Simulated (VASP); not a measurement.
# ZrZn (P1) in VASP: a series of runs

ZrZn is run at these levels: PBE; tasks: single point, molecular dynamics.

Everything below comes from runs of VASP 6.6.1. Logs are shortened: lines on timing, memory, paths and dates and some standing lists are left out, and cuts for length are marked.

## (1) The cell of the first run

The typed cell holds 8 atoms: a = 6.655 Å, b = 6.762 Å, c = 3.353 Å, α = 90.09°, β = 94.08°, γ = 88.52°.

## (2) Single point, PBE

INCAR reads:

```
PREC = Accurate
ENCUT = 520
EDIFF = 1E-7
ISMEAR = 0
SIGMA = 0.1
LREAL = False
LASPH = True
NELM = 100
ALGO = Normal
ISIF = 2
LWAVE = False
LCHARG = False
GGA = PE
NBANDS = 58
```

KPOINTS reads:

```
Automatic mesh
0
Gamma
  2 2 5
```

POSCAR reads:

```
ZrZn
1.0
    6.6505080000      0.0866660000     -0.2375250000
    0.0866660000      6.7619230000     -0.0037500000
   -0.1187620000     -0.0018750000      3.3508290000
Zn Zr
4 4
Direct
    0.0122663322      0.9453353542      0.0863725270
    0.0261305056      0.5708130978      0.1055154403
    0.4762479485      1.0016673828      0.0070502096
    0.5229630541      0.5050001727      0.0898125658
    0.2359597118      0.2099790654      0.4234434977
    0.2302044059      0.7489309348      0.5729112982
    0.7683552384      0.2766543522      0.4755745613
    0.7292629997      0.7159246611      0.4665275105
```

Potentials or basis: VASP PAW PBE potentials, release 64 (Zn, Zr_sv).

Run with:

```console
> cat potpaw_PBE.64/Zn/POTCAR potpaw_PBE.64/Zr_sv/POTCAR > POTCAR
> mpirun -np 1 vasp_std > vasp.out
```

OUTCAR:

```text
PREC = Accurate
   ENCUT = 520
   EDIFF = 1E-7
   ISMEAR = 0
   LREAL = False
   LASPH = True
   NELM = 100
   ISIF = 2
   GGA = PE

 ion  position               nearest neighbor table
   1  0.012  0.945  0.086-   6 2.47   2 2.53   5 2.57   6 2.66   8 2.84   7 3.08   8 3.14   5 3.31
                             7 3.35
   2  0.026  0.571  0.106-   6 2.35   1 2.53   8 2.56   6 2.63   5 2.94   8 2.96   7 2.99   7 3.32

   3  0.476  0.002  0.007-   5 2.59   6 2.74   5 2.80   8 2.90   7 3.07   6 3.13   8 3.18   7 3.33

   4  0.523  0.505  0.090-   8 2.32   7 2.51   8 2.97   6 2.98   5 3.06   6 3.07   7 3.10
   5  0.236  0.210  0.423-   1 2.57   3 2.59   3 2.80   2 2.94   4 3.06   7 3.15   6 3.16   1 3.31
                             7 3.58   6 3.68
   6  0.230  0.749  0.573-   2 2.35   1 2.47   2 2.63   1 2.66   3 2.74   4 2.98   4 3.07   3 3.13
                             5 3.16   8 3.34   8 3.37   5 3.68
   7  0.768  0.277  0.476-   4 2.51   8 2.98   2 2.99   3 3.07   1 3.08   4 3.10   5 3.15   2 3.32
                             3 3.33   1 3.35   5 3.58   8 3.81
   8  0.729  0.716  0.467-   4 2.32   2 2.56   1 2.84   3 2.90   2 2.96   4 2.97   7 2.98   1 3.14
                             3 3.18   6 3.34   6 3.37   7 3.81

  LATTYP: Found a triclinic cell.
 ALAT       =    13.9555898902
 B/A-ratio  =     1.0809284315
 C/A-ratio  =     1.1852333666
 COS(alpha) =     0.0001959622
 COS(beta)  =     0.4950562056
 COS(gamma) =     0.8678827032

  Lattice vectors:

 A1 = (  13.4197780000,   0.1752070000,  -3.8258790000)
 A2 = (  13.3876820000,   6.9352550000,  -0.4788000000)
 A3 = (   6.7147000000, -13.4334300000,  -6.9316830000)

Analysis of symmetry for initial positions (statically):
=====================================================================
 Subroutine PRICEL returns:
 Original cell was already a primitive cell.

 Routine SETGRP: Setting up the symmetry group for a
 triclinic supercell.

 Subroutine GETGRP returns: Found  1 space group operations
 (whereof  1 operations were pure point group operations)
 out of a pool of  2 trial point group operations.

The static configuration has the point symmetry C_1 .

Analysis of symmetry for dynamics (positions and initial velocities):
=====================================================================
 Subroutine PRICEL returns:
 Original cell was already a primitive cell.

 Routine SETGRP: Setting up the symmetry group for a
 triclinic supercell.

 Subroutine GETGRP returns: Found  1 space group operations
 (whereof  1 operations were pure point group operations)
 out of a pool of  2 trial point group operations.

The dynamic configuration has the point symmetry C_1 .

 Subroutine INISYM returns: Found  1 space group operations
 (whereof  1 operations are pure point group operations),
 and found     1 'primitive' translations

----------------------------------------------------------------------------------------

                                     Primitive cell

  volume of cell :     150.4716

  direct lattice vectors                    reciprocal lattice vectors
     6.650508000  0.086666000 -0.237525000     0.150580137 -0.001926992  0.005335869
     0.086666000  6.761923000 -0.003750000    -0.001926992  0.147911631  0.000014468
    -0.118762000 -0.001875000  3.350829000     0.010671783  0.000028936  0.298811863

  length of vectors
     6.655312598  6.762479406  3.352933479     0.150686969  0.147924183  0.299002370

  position of ions in fractional coordinates (direct lattice)
     0.012266332  0.945335354  0.086372527
     0.026130506  0.570813098  0.105515440
     0.476247949  0.001667383  0.007050210
     0.522963054  0.505000173  0.089812566
     0.235959712  0.209979065  0.423443498
     0.230204406  0.748930935  0.572911298
     0.768355238  0.276654352  0.475574561
     0.729263000  0.715924661  0.466527511

  ion indices of the primitive-cell ions
   primitive index   ion index
                 1           1
                 2           2
                 3           3
                 4           4
                 5           5
                 6           6
                 7           7
                 8           8

----------------------------------------------------------------------------------------

 KPOINTS: Automatic mesh

Automatic generation of k-mesh.
 Grid dimensions read from file:
 generate k-points for:    2    2    5

 Generating k-lattice:

  Cartesian coordinates                     Fractional coordinates (reciprocal lattice)
     0.075290069 -0.000963496  0.002667935     0.500000000  0.000000000  0.000000000
    -0.000963496  0.073955815  0.000007234     0.000000000  0.500000000 -0.000000000
     0.002134357  0.000005787  0.059762373     0.000000000 -0.000000000  0.200000000

  Length of vectors
     0.075343484  0.073962092  0.059800474

  Shift w.r.t. Gamma in fractional coordinates (k-lattice)
     0.000000000  0.000000000  0.000000000

 Subroutine IBZKPT returns following result:
 ===========================================

 Found     12 irreducible k-points:

 Following reciprocal coordinates:
            Coordinates               Weight
  0.000000  0.000000  0.000000      1.000000
  0.500000 -0.000000 -0.000000      1.000000
  0.000000  0.500000  0.000000      1.000000
  0.500000  0.500000  0.000000      1.000000
  0.000000  0.000000  0.200000      2.000000
  0.500000 -0.000000  0.200000      2.000000
  0.000000  0.500000  0.200000      2.000000
  0.500000  0.500000  0.200000      2.000000
  0.000000  0.000000  0.400000      2.000000
  0.500000  0.000000  0.400000      2.000000
  0.000000  0.500000  0.400000      2.000000
  0.500000  0.500000  0.400000      2.000000
   k-points           NKPTS =     12   k-points in BZ     NKDIM =     12   number of bands    NBANDS=     58
   number of dos      NEDOS =    301   number of ions     NIONS =      8
   total plane-waves  NPLWV =  70000
   dimension x,y,z NGX =    50 NGY =   50 NGZ =   28
   dimension x,y,z NGXF=   100 NGYF=  100 NGZF=   56
   ions per type =               4   4
   NGX,Y,Z   is equivalent  to a cutoff of  12.49, 12.29, 13.88 a.u.
   NGXF,Y,Z  is equivalent  to a cutoff of  24.98, 24.58, 27.77 a.u.
 SYSTEM =  unknown system
   PREC   = accura    normal or accurate (medium, high low for compatibility)
   ISTART =      0    job   : 0-new  1-cont  2-samecut
   ICHARG =      2    charge: 1-file 2-atom 10-const
   ISPIN  =      1    spin polarized calculation?
   LNONCOLLINEAR =      F non collinear calculations
   LSORBIT =      F    spin-orbit coupling
   LASPH  =      T    aspherical Exc in radial PAW
   ENCUT  =  520.0 eV  38.22 Ry    6.18 a.u.  12.37 12.57  6.23*2*pi/ulx,y,z
   NELM   =    100;   NELMIN=  2; NELMDL= -5     # of ELM steps
   EDIFF  = 0.1E-06   stopping-criterion for ELM
   LREAL  =      F    real-space projection
   EDIFFG = 0.1E-05   stopping-criterion for IOM
   NSW    =      0    number of steps for IOM
   IBRION =     -1    ionic relax: 0-MD 1-quasi-New 2-CG
   NFREE  =      0    steps in history (QN), initial steepest desc. (CG)
   ISIF   =      2    stress and relaxation
   ISYM   =      2    0-nonsym 1-usesym 2-fastsym
   POTIM  = 0.5000    time-step for ionic-motion
   TEBEG  =    0.0;   TEEND  =   0.0 temperature during run
   PSTRESS=    0.0 pullay stress
   NELECT =      96.0000    total number of electrons
   NUPDOWN=      -1.0000    fix difference up-down
   EMIN   =  10.00;   EMAX   =-10.00  energy-range for DOS
   EFERMI =   0.00;   METHOD = LEGACY
   ISMEAR =     0;   SIGMA  =   0.10  broadening in eV -4-tet -1-fermi 0-gaus
   EFERMI_NEDOS =   21; number of points for ismear=-14 and -15
   IALGO  =     38    algorithm
   IMIX   =      4    mixing-type and parameters
     AMIX     =   0.40;   BMIX     =  1.00
     AMIX_MAG =   1.60;   BMIX_MAG =  1.00
  volume/ion in A,a.u.               =      18.81       126.93
  Fermi-wavevector in a.u.,A,eV,Ry     =   1.409333  2.663254 27.024165  1.986220
  Thomas-Fermi vector in A             =   2.531400
   LORBIT       =      0    0 simple, 1 ext, 2 COOP (PROOUT), +10 PAW based schemes
   GGA     = PE    functional components
   LHFCALC =     F    Hartree Fock is set to
   AEXX    =    0.0000 exact exchange contribution
   IVDW    =     0    specifies the selected vdW correction
   LEPSILON=     F    determine dielectric tensor
   LRPA    =     F    only Hartree local field effects (RPA)
 non-spin polarized calculation
 Gauss-broadening in eV      SIGMA  =   0.10
  energy-cutoff  :      520.00
  volume of cell :      150.47
 maximum number of plane-waves:      4070
 NGX is ok and might be reduce to    50
   NGX = 25   NGY = 25   NGZ = 13

 number of electron      95.9999979 magnetization

 Free energy of the ion-electron system (eV)
  ---------------------------------------------------
  ext. energy  EPLUGINS =         0.00000000
  ---------------------------------------------------
  free energy    TOTEN  =       -36.68373259 eV

  energy without entropy =      -36.65984327  energy(sigma->0) =      -36.67178793

 E-fermi :   6.6939     XC(G=0): -11.3060

 val. band max:        6.6473045001   @ k =   0.0000   0.0000   0.4000
 cond. band min:       6.7148336167   @ k =   0.5000  -0.0000  -0.0000
 fundamental gap:      0.0675291166
 Fermi energy:         6.6939116324

 k-point     1 :       0.0000    0.0000    0.0000
  band No.  band energies     occupation
      1     -42.3509      2.00000
      2     -42.2181      2.00000
      3     -42.0547      2.00000
      4     -42.0127      2.00000
      5     -20.6019      2.00000
      6     -20.5553      2.00000
[... 50 lines left out ...]
     57       9.5523      0.00000
     58       9.9042      0.00000

 k-point     2 :       0.5000   -0.0000   -0.0000
  band No.  band energies     occupation
      1     -42.3496      2.00000
      2     -42.2195      2.00000
      3     -42.0487      2.00000
      4     -42.0187      2.00000
      5     -20.5953      2.00000
      6     -20.4902      2.00000
[... 50 lines left out ...]
     57       9.0946      0.00000
     58       9.3285      0.00000

 k-point     3 :       0.0000    0.5000    0.0000
  band No.  band energies     occupation
      1     -42.3504      2.00000
      2     -42.2176      2.00000
      3     -42.0551      2.00000
      4     -42.0134      2.00000
      5     -20.5715      2.00000
      6     -20.5311      2.00000
[... 484 lines left out ...]
      3     -42.0290      2.00000
      4     -41.9875      2.00000
      5     -20.5466      2.00000
      6     -20.5055      2.00000
[... 50 lines left out ...]
     57       9.4663      0.00000
     58       9.9530      0.00000

 k-point    12 :       0.5000    0.5000    0.4000
  band No.  band energies     occupation
      1     -42.3251      2.00000
      2     -42.1945      2.00000
      3     -42.0239      2.00000
      4     -41.9927      2.00000
      5     -20.5341      2.00000
      6     -20.5044      2.00000
[... 50 lines left out ...]
     57       9.0685      0.00000
     58       9.2183      0.00000

------------------------ aborting loop because EDIFF is reached ----------------------------------------

  FORCE on cell =-STRESS in cart. coord.  units (eV):
  Direction    XX          YY          ZZ          XY          YZ          ZX
  --------------------------------------------------------------------------------------
  -------------------------------------------------------------------------------------
  Total       12.3194806      9.4930253      7.4947744      1.4213384      3.1578748      6.3109884
  in kB      131.1741681    101.0789118     79.8021300     15.1339886     33.6241119     67.1975286
  external PRESSURE =     104.0184033 kB  Pullay stress =       0.0000000 kB

 VOLUME and BASIS-vectors are now :
 -----------------------------------------------------------------------------
  energy-cutoff  :      520.00
  volume of cell :      150.47
      direct lattice vectors                 reciprocal lattice vectors
     6.650508000  0.086666000 -0.237525000     0.150580137 -0.001926992  0.005335869
     0.086666000  6.761923000 -0.003750000    -0.001926992  0.147911631  0.000014468
    -0.118762000 -0.001875000  3.350829000     0.010671783  0.000028936  0.298811863

 POSITION                                       TOTAL-FORCE (eV/Angst)
 -----------------------------------------------------------------------------------
      0.15325      6.39319      0.28296        -2.552219      1.688663     -1.687451
      0.21072      3.86186      0.34522        -1.100805     -3.708830     -2.244880
      3.16660      0.05254     -0.08950         1.672975     -0.202423     -0.272756
      3.51107      3.45993      0.17484        -3.472566     -1.472292     -2.862558
      1.53716      1.43952      1.36205         0.095140      2.440087      1.016764
      1.52784      5.08309      1.86224         4.170028     -0.304589      1.859868
      5.07745      1.93641      1.41003         0.934376     -2.589240      1.395743
      4.85661      4.90336      1.38735         0.253070      4.148625      2.795271
 -----------------------------------------------------------------------------------
    total drift:                               -0.000957     -0.001854     -0.000848

  FREE ENERGIE OF THE ION-ELECTRON SYSTEM (eV)
  ---------------------------------------------------
  free  energy   TOTEN  =       -36.6837325892 eV

  energy  without entropy=      -36.6598432731  energy(sigma->0) =      -36.67178793
```

Wall time 79 s (1 thread of AMD EPYC 9R45 (Zen 5), shared host); peak memory 0.25 GiB.

Results:

- Free energy: -36.6837 eV
- Pressure: 10.4 GPa
- Largest force: 5.009 eV/Å
- Band gap on the k mesh: zero (bands 48 and 49 overlap by 0.07 eV)

Forces in eV/Å, atoms in the order of the input:
```
Zn  -2.552  1.689 -1.687
Zn  -1.101 -3.709 -2.245
Zn   1.673 -0.202 -0.273
Zn  -3.473 -1.472 -2.863
Zr   0.095  2.440  1.017
Zr   4.170 -0.305  1.860
Zr   0.934 -2.589  1.396
Zr   0.253  4.149  2.795
```

Caveat: the k points lie up to 0.47 Å⁻¹ apart; forces of over 1 eV/Å act on the atoms, so gaps and moduli don't describe the material at rest.

## (3) Single point, PBE

INCAR reads:

```
ALGO = Normal ; EDIFF = 1E-6
ENCUT = 520 ; GGA = PE
ISIF = 2 ; ISMEAR = 0
LASPH = True ; LCHARG = True
LELF = True ; LREAL = False
LVHAR = True ; LWAVE = False
NBANDS = 58 ; NELM = 100
PREC = Accurate ; SIGMA = 0.1
```

KPOINTS reads:

```
k-points
0
Gamma
  2 2 5
```

POSCAR reads:

```
ZrZn
1.0
    6.6505080000      0.0866660000     -0.2375250000
    0.0866660000      6.7619230000     -0.0037500000
   -0.1187620000     -0.0018750000      3.3508290000
Zn Zr
4 4
Direct
    0.0098577024      0.9473163222      0.0855226832
    0.0222587315      0.5679010035      0.0986307072
    0.4781445015      1.0037987259      0.0024338807
    0.5171623707      0.5040808990      0.0803300603
    0.2375186747      0.2142034314      0.4303480978
    0.2321657556      0.7459882326      0.5737949107
    0.7708887932      0.2727727782      0.4753979563
    0.7305084080      0.7183231111      0.4745642709
```

Potentials or basis: VASP PAW PBE potentials, release 64 (Zn, Zr_sv).

Run with:

```console
> cat potpaw_PBE.64/Zn/POTCAR potpaw_PBE.64/Zr_sv/POTCAR > POTCAR
> mpirun -np 1 vasp_std > vasp.out
```

Wall time 69 s (1 thread of AMD EPYC 9R45 (Zen 5), shared host); peak memory 0.25 GiB.

Results (log left out):

```
Free energy            : -37.4565 eV
Pressure               : 8.2 GPa
Largest force          : 4.151 eV/Å
Band gap on the k mesh : zero (bands 48 and 49 overlap by 0.01 eV)
```

Forces on the atoms (eV/Å):
```
Zn  -2.157  1.546 -1.483
Zn  -0.895 -3.358 -1.935
Zn   1.543 -0.209 -0.132
Zn  -2.596 -1.218 -2.170
Zr   0.087  2.133  0.882
Zr   3.682 -0.173  1.401
Zr   0.557 -2.187  1.162
Zr  -0.220  3.465  2.275
```

Stress tensor (GPa, compression positive):
```
10.96  0.83  5.69
 0.83  7.64  2.65
 5.69  2.65  6.10
```

Levels at points of the mesh, in eV from the Fermi level:
```tsv
k point	band 44	band 45	band 46	band 47	band 48	band 49	band 50	band 51	band 52	band 53
(0.00, 0.00, 0.00)	-1.14	-0.81	-0.56	-0.46	-0.11	0.04	0.54	0.81	0.99	1.14
(0.50, 0.00, 0.00)	-1.20	-0.87	-0.66	-0.34	0.02	0.19	0.45	1.25	1.34	1.54
(0.00, 0.50, 0.00)	-1.18	-0.87	-0.64	-0.50	-0.18	0.28	0.51	1.02	1.23	1.69
(0.50, 0.50, 0.00)	-1.29	-0.97	-0.54	-0.49	-0.23	0.08	0.46	0.77	1.26	1.31
```

Caveat: the k points lie up to 0.47 Å⁻¹ apart; forces of over 1 eV/Å act on the atoms, so gaps and moduli don't describe the material at rest.

## (4) Single point, PBE

INCAR reads:

```
SYSTEM = ZrZn
PREC = Accurate ; ENCUT = 520
EDIFF = 1E-7 ; ISMEAR = 0
SIGMA = 0.1 ; LREAL = .False.
LASPH = .True. ; NELM = 100
ALGO = Normal ; ISIF = 2
LWAVE = .False. ; LCHARG = .False.
GGA = PE ; NBANDS = 58
```

KPOINTS reads:

```
Automatic mesh
0
Gamma
  2 2 5
  0 0 0
```

POSCAR reads:

```
ZrZn
1.0
    6.6505080000      0.0866660000     -0.2375250000
    0.0866660000      6.7619230000     -0.0037500000
   -0.1187620000     -0.0018750000      3.3508290000
Zn Zr
4 4
Direct
    0.0058711683      0.9503329395      0.0821290188
    0.0181479086      0.5625875630      0.0893806534
    0.4810948724      1.0054365175     -0.0016633357
    0.5098823580      0.5022881223      0.0683047054
    0.2389141818      0.2191201084      0.4373532017
    0.2361428316      0.7433271920      0.5764216267
    0.7734541652      0.2681085916      0.4767098255
    0.7314771709      0.7224888163      0.4842373180
```

Run with:

```console
> cat potpaw_PBE.64/Zn/POTCAR potpaw_PBE.64/Zr_sv/POTCAR > POTCAR
> mpirun -np 1 vasp_std > vasp.out
```

It took 79 s on 1 thread of AMD EPYC 9R45 (Zen 5), shared host; peak memory 0.25 GiB.

Results (log left out):

```
Free energy            : -38.3386 eV
Pressure               : 5.7 GPa
Largest force          : 3.230 eV/Å
Band gap on the k mesh : zero (bands 48 and 49 overlap by 0.01 eV)
```

Forces in eV/Å, atoms in the order of the input:
```
Zn  -1.647  1.276 -1.208
Zn  -0.658 -2.791 -1.486
Zn   1.363 -0.159  0.006
Zn  -1.673 -0.979 -1.456
Zr   0.121  1.741  0.751
Zr   2.870 -0.031  0.759
Zr   0.150 -1.703  0.985
Zr  -0.526  2.647  1.648
```

Stress tensor (GPa, compression positive):
```
8.38 0.11 4.67
0.11 4.97 1.76
4.67 1.76 3.61
```

Levels at points of the mesh, in eV from the Fermi level:
```tsv
k point	band 46	band 47	band 48	band 49	band 50	band 51
(0.00, 0.00, 0.00)	-0.58	-0.51	-0.18	0.00	0.56	0.77
(0.50, 0.00, 0.00)	-0.65	-0.32	0.01	0.18	0.37	1.24
(0.00, 0.50, 0.00)	-0.68	-0.47	-0.16	0.22	0.52	1.02
(0.50, 0.50, 0.00)	-0.57	-0.51	-0.28	0.07	0.41	0.72
```

Caveat: the k points lie up to 0.47 Å⁻¹ apart; forces of over 1 eV/Å act on the atoms, so gaps and moduli don't describe the material at rest.

(Part 1 of 2 ends here.)

The gap in the log of VASP goes by the Fermi energy; the results here count the filled bands.